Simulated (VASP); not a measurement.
A convergence study with VASP on LiRh (space group P1): one setting is varied, all else stays as given below, so the limit is that of these other settings. The cell's lengths are 1 % over those of the tabulated start and both atoms are moved off their ideal sites, so it is off equilibrium.

```
LiRh
1.0
    2.67882     0.00000     0.00000
   -1.33941     2.31993     0.00000
    0.00000     0.00000     4.36987
Li Rh
1 1
Cartesian
 -0.00141  -0.04923   2.22327
  1.40142   0.82254  -0.03833
```

Calculation: PBEsol GGA, VASP's PBE PAW potentials (set 64) (plane waves; VASP 6.6.1). The tightest run used: 550 eV cut-off, 17×17×9 Γ-centred mesh, first-order Methfessel-Paxton smearing of 0.10 eV, potentials Li_sv Rh_pv.

Problem. The settings run are ENCUT = 250; ENCUT = 300; ENCUT = 350; ENCUT = 400; ENCUT = 450; ENCUT = 500; ENCUT = 550. From which on does the energy per atom stay within 0.001 eV/atom of the tightest run?

Solution. From ENCUT = 450 on: it is off by 0.0001 there and by no more than 0.001 in any finer run, while ENCUT = 400 is off by 0.0031.
| setting | E (eV/atom) | pressure (GPa) | largest force (eV/Å) | moment (μB) | plane waves | difference judged (eV/atom) |
|---|---|---|---|---|---|---|
| ENCUT = 250 | -5.8831 | -13.67 | 0.443 | 0.165 | 256 | 0.7250 |
| ENCUT = 300 | -5.3592 | -10.83 | 0.394 | 0.158 | 332 | 0.2011 |
| ENCUT = 350 | -5.1868 | -11.33 | 0.367 | 0.148 | 422 | 0.0287 |
| ENCUT = 400 | -5.1612 | -8.83 | 0.327 | 0.136 | 525 | 0.0031 |
| ENCUT = 450 | -5.1580 | -6.62 | 0.320 | 0.132 | 605 | 0.0001 |
| ENCUT = 500 | -5.1578 | -5.87 | 0.318 | 0.130 | 703 | 0.0003 |
| ENCUT = 550 | -5.1581 | -5.83 | 0.318 | 0.130 | 809 | 0.0000 |

The structure comes from a computed database's LiRh entry; how it stands against other phases isn't given here. The cell was not relaxed at this level, atoms are displaced from their ideal sites.
